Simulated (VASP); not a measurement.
# Ag5PS3Cl2 (a cell with a defect) in VASP: notebook

One crystal, Ag5PS3Cl2 (a cell with a defect), is run at these levels: PBE; tasks: single point.

Everything below comes from runs of VASP 6.6.1. Logs are shortened: lines on timing, memory, paths and dates and some standing lists are left out, and cuts for length are marked.

**1. Starting point**

The cell holds a defect, 11 atoms: a = 7.562 Å, b = 6.365 Å, c = 6.494 Å, α = 60.68°, β = 90.84°, γ = 89.77°.

The cell was built by a generator and needn't be a form met in nature.

**2. Single point, PBE**

INCAR reads:

```
SYSTEM = Ag5PS3Cl2
ALGO = Fast
EDIFF = 1E-6
ENCUT = 520
GGA = PE
ISIF = 2
ISMEAR = 0
LASPH = .True.
LCHARG = .False.
LREAL = .False.
LWAVE = .False.
NBANDS = 57
NELM = 80
PREC = Accurate
SIGMA = 0.05
```

KPOINTS reads:

```
k-points
0
Gamma
  3 3 3
  0 0 0
```

POSCAR reads:

```
Ag5PS3Cl2
1.0
   -7.5616300000     -0.0720230000      0.0149370000
   -0.0126170000     -0.0012130000      6.3652760000
    0.0478520000      5.6614480000      3.1815580000
Cl Ag S P
2 5 3 1
Direct
    0.4900380000      0.3081140000      0.6102790000
    0.4771710000      0.9573580000      0.3529040000
    0.7773190000      0.6839660000      0.4000200000
    0.2207740000      0.0554070000      0.6260800000
    0.2120360000      0.7083280000      0.3799990000
    0.7918370000      0.0773410000      0.6043900000
    0.5198820000      0.3732330000      0.0144070000
    0.9892140000      0.1178540000      0.2996330000
    0.8162060000      0.6682570000      0.9654800000
    0.2345940000      0.6394120000      0.0268950000
    0.9955830000      0.4512220000      0.0097270000
```

Potentials or basis: VASP PAW PBE potentials, release 64 (Cl, Ag, S, P).

The run is started by

```bash
> cat potpaw_PBE.64/Cl/POTCAR potpaw_PBE.64/Ag/POTCAR potpaw_PBE.64/S/POTCAR potpaw_PBE.64/P/POTCAR > POTCAR
> mpirun -np 1 vasp_std > vasp.out
```

OUTCAR:

```text
SYSTEM = Ag5PS3Cl2
   EDIFF = 1E-6
   ENCUT = 520
   GGA = PE
   ISIF = 2
   ISMEAR = 0
   LASPH = .True.
   LREAL = .False.
   NELM = 80
   PREC = Accurate

 ion  position               nearest neighbor table
   1  0.490  0.308  0.610-   4 2.57   6 2.72   7 2.86   3 3.04   5 3.05
   2  0.477  0.957  0.353-   7 2.50   5 2.52   3 2.77   4 2.91
   3  0.777  0.684  0.400-   2 2.77   9 2.89   8 2.99   1 3.04   5 3.29   6 3.36   6 3.41
   4  0.221  0.055  0.626-   1 2.57   8 2.60  10 2.65   2 2.91   6 3.24   5 3.30
   5  0.212  0.708  0.380-   2 2.52  10 2.54   8 2.92   1 3.05   3 3.29   4 3.30
   6  0.792  0.077  0.604-   8 2.41   9 2.51   1 2.72   4 3.24   3 3.36   3 3.41
   7  0.520  0.373  0.014-   2 2.50  10 2.76   9 2.85   1 2.86
   8  0.989  0.118  0.300-  11 2.03   6 2.41   4 2.60   5 2.92   3 2.99
   9  0.816  0.668  0.965-  11 1.85   6 2.51   7 2.85   3 2.89
  10  0.235  0.639  0.027-  11 2.20   5 2.54   4 2.65   7 2.76
  11  0.996  0.451  0.010-   9 1.85   8 2.03  10 2.20

  LATTYP: Found a triclinic cell.
 ALAT       =     6.4965718963
 B/A-ratio  =     0.9797919151
 C/A-ratio  =     1.1639966228
 COS(alpha) =     0.0039591484
 COS(beta)  =     0.0185771834
 COS(gamma) =     0.4902448094

  Lattice vectors:

 A1 = (  -0.0604690000,  -5.6626610000,   3.1837180000)
 A2 = (  -0.0126170000,  -0.0012130000,   6.3652760000)
 A3 = (  -7.5616300000,  -0.0720230000,   0.0149370000)

Analysis of symmetry for initial positions (statically):
=====================================================================
 Subroutine PRICEL returns:
 Original cell was already a primitive cell.

 Routine SETGRP: Setting up the symmetry group for a
 triclinic supercell.

 Subroutine GETGRP returns: Found  1 space group operations
 (whereof  1 operations were pure point group operations)
 out of a pool of  2 trial point group operations.

The static configuration has the point symmetry C_1 .

Analysis of symmetry for dynamics (positions and initial velocities):
=====================================================================
 Subroutine PRICEL returns:
 Original cell was already a primitive cell.

 Routine SETGRP: Setting up the symmetry group for a
 triclinic supercell.

 Subroutine GETGRP returns: Found  1 space group operations
 (whereof  1 operations were pure point group operations)
 out of a pool of  2 trial point group operations.
[... 116 lines left out ...]
   POTIM  = 0.5000    time-step for ionic-motion
   TEBEG  =    0.0;   TEEND  =   0.0 temperature during run
   PSTRESS=    0.0 pullay stress
   NELECT =      92.0000    total number of electrons
   NUPDOWN=      -1.0000    fix difference up-down
   EMIN   =  10.00;   EMAX   =-10.00  energy-range for DOS
   EFERMI =   0.00;   METHOD = LEGACY
   ISMEAR =     0;   SIGMA  =   0.05  broadening in eV -4-tet -1-fermi 0-gaus
   EFERMI_NEDOS =   21; number of points for ismear=-14 and -15
   IALGO  =     68    algorithm
   IMIX   =      4    mixing-type and parameters
     AMIX     =   0.40;   BMIX     =  1.00
     AMIX_MAG =   1.60;   BMIX_MAG =  1.00
  volume/ion in A,a.u.               =      24.77       167.17
  Fermi-wavevector in a.u.,A,eV,Ry     =   1.139941  2.154176 17.680295  1.299465
  Thomas-Fermi vector in A             =   2.276644
   LORBIT       =      0    0 simple, 1 ext, 2 COOP (PROOUT), +10 PAW based schemes
   GGA     = PE    functional components
   LHFCALC =     F    Hartree Fock is set to
   AEXX    =    0.0000 exact exchange contribution
   IVDW    =     0    specifies the selected vdW correction
   LEPSILON=     F    determine dielectric tensor
   LRPA    =     F    only Hartree local field effects (RPA)
 non-spin polarized calculation
 RMM-DIIS sequential band-by-band and
 Gauss-broadening in eV      SIGMA  =   0.05
  energy-cutoff  :      520.00
  volume of cell :      272.50
 maximum number of plane-waves:      7360
   NGX = 29   NGY = 23   NGZ = 25

 number of electron      92.0000000 magnetization

 Free energy of the ion-electron system (eV)
  ---------------------------------------------------
  ext. energy  EPLUGINS =         0.00000000
  ---------------------------------------------------
  free energy    TOTEN  =       -35.55813214 eV

  energy without entropy =      -35.55813214  energy(sigma->0) =      -35.55813214

 E-fermi :   3.4185     XC(G=0):  -9.0299

 val. band max:        3.1410564830   @ k =  -0.3333   0.0000   0.3333
 cond. band min:       4.1788862062   @ k =  -0.0000   0.3333  -0.0000
 fundamental gap:      1.0378297232
 Fermi energy:         3.4185274071

 k-point     1 :       0.0000    0.0000    0.0000
  band No.  band energies     occupation
      1     -12.4121      2.00000
      2     -11.9652      2.00000
      3     -11.6061      2.00000
      4     -10.2307      2.00000
      5      -9.2763      2.00000
      6      -5.5822      2.00000
[... 829 lines left out ...]
     56       8.7987      0.00000
     57       9.1443      0.00000

------------------------ aborting loop because EDIFF is reached ----------------------------------------

  FORCE on cell =-STRESS in cart. coord.  units (eV):
  Direction    XX          YY          ZZ          XY          YZ          ZX
  --------------------------------------------------------------------------------------
  -------------------------------------------------------------------------------------
  Total        2.3814875     -0.2066311      1.9274811     -0.3311748     -1.1825774      4.8128396
  in kB       14.0021096     -1.2149010     11.3327497     -1.9471634     -6.9530401     28.2974008
  external PRESSURE =       8.0399861 kB  Pullay stress =       0.0000000 kB

 VOLUME and BASIS-vectors are now :
 -----------------------------------------------------------------------------
  energy-cutoff  :      520.00
  volume of cell :      272.50
      direct lattice vectors                 reciprocal lattice vectors
    -7.561630000 -0.072023000  0.014937000    -0.132259186  0.001265078 -0.000261918
    -0.012617000 -0.001213000  6.365276000     0.001151234 -0.088288217  0.157087836
     0.047852000  5.661448000  3.181558000    -0.001682309  0.176630435  0.000030325

 POSITION                                       TOTAL-FORCE (eV/Angst)
 -----------------------------------------------------------------------------------
     -3.68017      3.41940      3.91019        -0.515289      0.471303      0.298656
     -3.60338      1.96242      7.22376        -0.629382      0.087648     -0.242456
     -5.86729      2.20788      5.63793        -0.064213     -0.367673     -0.193662
     -1.64015      3.52855      2.34789         0.228912      0.199976     -0.264107
     -1.59409      2.13521      5.72086         0.409883     -0.202812     -0.273876
     -5.95963      3.36460      2.42703         0.356298     -0.015338      0.400304
     -3.93518      0.04367      2.42933         0.126615     -0.302887      0.541906
     -7.46722      1.62497      1.71825        -0.113391      1.081563     -0.299358
     -6.13408      5.40642      7.33756         5.034510      0.752228      3.409129
     -1.78069      0.13459      4.15911         0.252458      0.058852     -0.462566
     -7.53346     -0.01718      2.91797        -5.086399     -1.762859     -2.913971
 -----------------------------------------------------------------------------------
    total drift:                               -0.000786      0.000025     -0.000925

  FREE ENERGIE OF THE ION-ELECTRON SYSTEM (eV)
  ---------------------------------------------------
  free  energy   TOTEN  =       -35.5581321364 eV

  energy  without entropy=      -35.5581321364  energy(sigma->0) =      -35.55813214
```

stdout:

```text
POSCAR found type information on POSCAR ClAgS P
 POSCAR found :  4 types and      11 ions
 scaLAPACK will be used
 LDA part: xc-table for (Slater+PW92), standard interpolation
 POSCAR, INCAR and KPOINTS ok, starting setup
 FFT: planning ... GRIDC
 FFT: planning ... GRID_SOFT
 FFT: planning ... GRID
 WAVECAR not read
 entering main loop
```

Run time: 4.8 min. Hardware: 1 thread of Intel Xeon Platinum 8559C (Emerald Rapids), shared host; peak memory 0.43 GiB.

What came out:

```
Free energy            : -35.5581 eV
Pressure               : 0.8 GPa
Largest force          : 6.127 eV/Å
Band gap on the k mesh : 1.04 eV, indirect (least direct gap 1.32 eV)
```

Forces on the atoms (eV/Å):
```
Cl  -0.515  0.471  0.299
Cl  -0.629  0.088 -0.242
Ag  -0.064 -0.368 -0.194
Ag   0.229  0.200 -0.264
Ag   0.410 -0.203 -0.274
Ag   0.356 -0.015  0.400
Ag   0.127 -0.303  0.542
S   -0.113  1.082 -0.299
S    5.035  0.752  3.409
S    0.252  0.059 -0.463
P   -5.086 -1.763 -2.914
```

PBE gaps usually lie below the measured ones, often by a third to a half.

**3. Single point, PBE**

INCAR reads:

```
SYSTEM = Ag5PS3Cl2
  ALGO = Fast
  EDIFF = 1E-7
  ENCUT = 520
  GGA = PE
  ISIF = 2
  ISMEAR = 0
  LASPH = .TRUE.
  LCHARG = .FALSE.
  LREAL = .FALSE.
  LWAVE = .FALSE.
  NBANDS = 57
  NELM = 80
  PREC = Accurate
  SIGMA = 0.05
```

KPOINTS reads:

```
k-points
0
G
  3 3 3
  0 0 0
```

POSCAR is that of step 2.

Potentials or basis: VASP PAW PBE potentials, release 64 (Cl, Ag, S, P).

The run is started by

```bash
> cat potpaw_PBE.64/Cl/POTCAR potpaw_PBE.64/Ag/POTCAR potpaw_PBE.64/S/POTCAR potpaw_PBE.64/P/POTCAR > POTCAR
> mpirun -np 1 vasp_std > vasp.out
```

Wall time 5.1 min (1 thread of Intel Xeon Platinum 8559C (Emerald Rapids), shared host); peak memory 0.43 GiB.

It converged, with:

```yaml
Free_energy: -35.5581 eV
Pressure: 0.8 GPa
Largest_force: 6.127 eV/Å
Band_gap_on_the_k_mesh: 1.04 eV, indirect (least direct gap 1.32 eV)
```

Forces on the atoms (eV/Å):
```
Cl  -0.515  0.471  0.299
Cl  -0.629  0.087 -0.242
Ag  -0.064 -0.368 -0.194
Ag   0.229  0.200 -0.264
Ag   0.410 -0.203 -0.274
Ag   0.356 -0.015  0.400
Ag   0.127 -0.303  0.542
S   -0.113  1.082 -0.299
S    5.035  0.752  3.409
S    0.253  0.059 -0.462
P   -5.086 -1.763 -2.914
```

Stress tensor (GPa, compression positive):
```
 1.40 -0.19  2.83
-0.19 -0.13 -0.70
 2.83 -0.70  1.13
```

Levels at points of the mesh, in eV from the valence-band top:
```csv
k point,band 42,band 43,band 44,band 45,band 46,band 47,band 48,band 49,band 50,band 51
"(0.00, 0.00, 0.00)",-1.40,-1.14,-1.04,-0.85,-0.60,1.37,2.47,2.65,3.07,3.27
```

**4. Single point, PBE**

INCAR reads:

```
SYSTEM = Ag5PS3Cl2
PREC = Accurate
ENCUT = 520
EDIFF = 1E-6
ISMEAR = 0
SIGMA = 0.05
LREAL = .FALSE.
LASPH = .TRUE.
NELM = 80
ALGO = Fast
ISIF = 2
LWAVE = .FALSE.
LCHARG = .TRUE.
GGA = PE
LELF = .TRUE.
LVHAR = .TRUE.
NBANDS = 57
```

KPOINTS reads:

```
Automatic mesh
0
G
  3 3 3
  0 0 0
```

POSCAR is that of step 3.

The run is started by

```bash
> cat potpaw_PBE.64/Cl/POTCAR potpaw_PBE.64/Ag/POTCAR potpaw_PBE.64/S/POTCAR potpaw_PBE.64/P/POTCAR > POTCAR
> mpirun -np 1 vasp_std > vasp.out
```

It took 4.7 min on 1 thread of Intel Xeon Platinum 8559C (Emerald Rapids), shared host; peak memory 0.44 GiB.

Results (log left out):

```yaml
Free_energy: -35.5581 eV
Pressure: 0.8 GPa
Largest_force: 6.127 eV/Å
Band_gap_on_the_k_mesh: 1.04 eV, indirect (least direct gap 1.32 eV)
```

Forces on the atoms (eV/Å):
```
Cl  -0.515  0.471  0.299
Cl  -0.629  0.088 -0.242
Ag  -0.064 -0.368 -0.194
Ag   0.229  0.200 -0.264
Ag   0.410 -0.203 -0.274
Ag   0.356 -0.015  0.400
Ag   0.127 -0.303  0.542
S   -0.113  1.082 -0.299
S    5.035  0.752  3.409
S    0.252  0.059 -0.463
P   -5.086 -1.763 -2.914
```

Stress tensor (GPa, compression positive):
```
 1.40 -0.19  2.83
-0.19 -0.12 -0.70
 2.83 -0.70  1.13
```

Levels at points of the mesh, in eV from the valence-band top:
| k point | band 42 | band 43 | band 44 | band 45 | band 46 | band 47 | band 48 | band 49 | band 50 | band 51 |
| --- | --- | --- | --- | --- | --- | --- | --- | --- | --- | --- |
| (0.00, 0.00, 0.00) | -1.40 | -1.14 | -1.04 | -0.85 | -0.60 | 1.37 | 2.47 | 2.65 | 3.07 | 3.27 |

PBE gaps usually lie below the measured ones, often by a third to a half.

[end of part 1 of 2]
